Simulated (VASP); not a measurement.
Data:

```xyz
78
Lattice="9.1758 -4.8066 0.0004 9.1758 4.8066 0.0004 6.6576 0.0000 7.9357" Properties=species:S:1:pos:R:3 pbc="T T T"
Al     4.4016     0.0000     1.3968
Al     1.8507     0.0000     0.5873
Al     8.0863     0.0146     2.5463
Al    13.9828     0.0000     7.3488
Al     7.7305     0.0000     5.3647
Al     5.1795     0.0000     4.5552
Al    11.4318     0.0000     6.5393
Al    15.2419     2.4033     3.3812
Al     8.9896     2.4033     1.3970
Al     6.4386     2.4033     0.5875
Al    12.6909     2.4033     2.5716
Al    18.5707     2.4033     7.3490
Al    12.3184     2.4033     5.3649
Al     9.8077     2.3823     4.5142
Al    16.0198     2.4033     6.5395
Al    15.2419    -2.4033     3.3812
Al     8.9896    -2.4033     1.3970
Al     6.4386    -2.4033     0.5875
Al    12.6909    -2.4033     2.5716
Al    18.5707    -2.4033     7.3490
Al    12.3184    -2.4033     5.3649
Al     9.7428    -2.4269     4.5559
Al    16.0198    -2.4033     6.5395
Al    19.8298     0.0000     3.3814
Al    13.5775     0.0000     1.3972
Al    11.0185    -0.0256     0.6110
Al    17.2789     0.0000     2.5718
Al    23.1586     0.0000     7.3492
Al    16.9063     0.0000     5.3651
Al    14.3554     0.0000     4.5556
Al    20.6077     0.0000     6.5397
O      4.7906    -0.9325     2.9760
O      5.1759     1.6679     1.7619
O      7.7141     0.9325     0.9923
O      6.8403     0.7354     3.7458
O      7.3288    -1.6679     2.2064
O      5.6644    -0.7354     0.2224
O      8.1194    -0.9325     6.9438
O      8.5047     1.6679     5.7297
O     10.1691     0.7354     7.7137
O     10.6576    -1.6679     6.1742
O      9.0029    -0.6933     4.2309
O      9.3950     1.5106     2.9404
O      9.7638     4.0712     1.7621
O     12.3020     3.3358     0.9925
O     11.4282     3.1387     3.7460
O     11.8806     0.7038     2.1735
O     10.2523     1.6679     0.2227
O     12.7073     1.4708     6.9440
O     13.0926     4.0712     5.7299
O     15.6308     3.3358     4.9603
O     14.7570     3.1387     7.7139
O     15.2456     0.7354     6.1744
O     13.5811     1.6679     4.1905
O      9.3785    -3.3358     2.9762
O      9.7421    -0.7681     1.7272
O     12.3020    -1.4708     0.9925
O     11.4115    -1.6885     3.7336
O     11.9167    -4.0712     2.2066
O     10.2523    -3.1387     0.2227
O     12.7073    -3.3358     6.9440
O     13.0926    -0.7354     5.7299
O     15.6308    -1.4708     4.9603
O     14.7570    -1.6679     7.7139
O     15.2456    -4.0712     6.1744
O     13.5811    -3.1387     4.1905
O     13.9664    -0.9325     2.9764
O     14.3517     1.6679     1.7623
O     16.8899     0.9325     0.9927
O     16.0161     0.7354     3.7462
O     16.5047    -1.6679     2.2068
O     14.8402    -0.7354     0.2229
O     17.2952    -0.9325     6.9443
O     17.6805     1.6679     5.7302
O     20.2188     0.9325     4.9605
O     19.3449     0.7354     7.7141
O     19.8335    -1.6679     6.1746
O     18.1691    -0.7354     4.1907
```
Cell charge +2.

Method: PBE GGA, VASP's PBE PAW potentials (set 64) (plane waves; VASP). Numerical set-up: PREC = Normal, LREAL = Auto, ISYM = 0, NELECT = 373.0, EDIFF = 1E-5, 400 eV cut-off, 1×1×1 Γ-centred mesh, Gaussian smearing of 0.050 eV, potentials Al O. Starting moments (MAGMOM): 78*0.0128. The cell's moment is fixed (NUPDOWN = 1). This charge leaves holes in the oxygen 2p states. Higher spin states weren't tried and may lie lower, and PBE tends to spread such holes over many atoms, which affects the relaxed structure.

The cell is charged, with a uniform compensating background. The supercell is sampled at Γ alone, which is coarse: total energies, pressure and levels can be off, energies of defects by several tenths of an eV.

Task: The ions are relaxed. Give the cell that the relaxation ends in.

Result: 
```xyz
78
Lattice="9.1758 -4.8066 0.0004 9.1758 4.8066 0.0004 6.6576 0.0000 7.9357" Properties=species:S:1:pos:R:3 pbc="T T T"
Al     4.4006    -0.0039     1.4632
Al     1.8494    -0.0107     0.5856
Al     8.2027     0.0105     2.6075
Al    14.0415     0.0189     7.3746
Al     7.7224     0.0266     5.3895
Al     5.2167     0.0293     4.5378
Al    11.5094    -0.1385     6.7520
Al    15.2681     2.4133     3.3637
Al     8.9807     2.4144     1.3797
Al     6.4271     2.4002     0.5911
Al    12.6802     2.4044     2.5777
Al    18.5503     2.4068     7.3469
Al    12.4229     2.5350     5.4001
Al     9.6547     2.4990     4.4466
Al    16.0187     2.4084     6.5416
Al    15.2517    -2.4025     3.3874
Al     8.9841    -2.4681     1.3892
Al     6.4470    -2.4117     0.6207
Al    12.7001    -2.4025     2.5427
Al    18.5977    -2.4218     7.3300
Al    12.3472    -2.4220     5.3674
Al     9.7638    -2.3437     4.5274
Al    16.0419    -2.3806     6.5343
Al    19.8208     0.0188     3.3670
Al    13.6129    -0.0124     1.4067
Al    11.0106    -0.0230     0.6156
Al    17.2477     0.0078     2.5802
Al    23.1898     0.0179     7.3493
Al    16.8895     0.0335     5.3748
Al    14.3276    -0.0017     4.5572
Al    20.6210     0.0005     6.5582
O      4.7702    -0.9515     3.0113
O      5.1704     1.6659     1.7589
O      7.7106     0.9463     0.9887
O      6.8453     0.7411     3.7444
O      7.3393    -1.6694     2.2077
O      5.6952    -0.7430     0.3042
O      8.1071    -0.9288     6.9507
O      8.5939     1.6419     5.6877
O     10.1913     0.7170     7.6930
O     10.6473    -1.6383     6.1758
O      8.8724    -0.7895     4.2101
O      9.2972     1.5326     2.9670
O      9.7656     4.0711     1.7679
O     12.3120     3.3362     0.9916
O     11.3935     3.0522     3.7804
O     11.9791     0.8029     2.0231
O     10.2442     1.6591     0.2177
O     12.6566     1.4483     6.8964
O     13.1311     4.1364     5.7331
O     15.6048     3.3240     4.9619
O     14.7400     3.1401     7.6961
O     15.2326     0.7478     6.1727
O     13.4771     1.6236     4.2097
O      9.3778    -3.3316     2.9740
O      9.6634    -0.7802     1.6196
O     12.2987    -1.4855     0.9752
O     11.4325    -1.8623     3.7645
O     11.9258    -4.0889     2.2092
O     10.2659    -3.1545     0.1986
O     12.7143    -3.3147     6.9616
O     13.0327    -0.7188     5.7285
O     15.6306    -1.4637     4.9649
O     14.7603    -1.6607     7.6914
O     15.2755    -4.0469     6.1809
O     13.6082    -3.1384     4.1997
O     13.9312    -0.9298     2.9877
O     14.3722     1.6592     1.7807
O     16.8944     0.9256     0.9901
O     15.9866     0.7478     3.7518
O     16.4709    -1.6367     2.1996
O     14.8267    -0.7445     0.2004
O     17.3187    -0.9395     6.9233
O     17.6834     1.6824     5.7266
O     20.2210     0.9083     4.9683
O     19.3369     0.7419     7.6904
O     19.8742    -1.7547     6.1137
O     18.1409    -0.6736     4.1859
```
Cell charge +2. The cell ends with 1.00 μB, on the first 30 sites 0.00 0.00 0.00 0.00 0.00 0.00 0.00 0.00 0.00 0.00 0.00 0.00 0.00 0.00 0.00 0.00 0.00 0.00 0.00 0.00 0.00 -0.01 0.00 0.00 0.00 0.00 0.00 0.00 0.00 0.00 μB.

Task: How much energy does the relaxation gain?

Result: The energy (σ→0) changes by -34.5 meV/atom, in 20 ionic steps.

The cell is a supercell with a defect, built from Al2O3 (corundum): vac_Al-vac_O, charge +2.
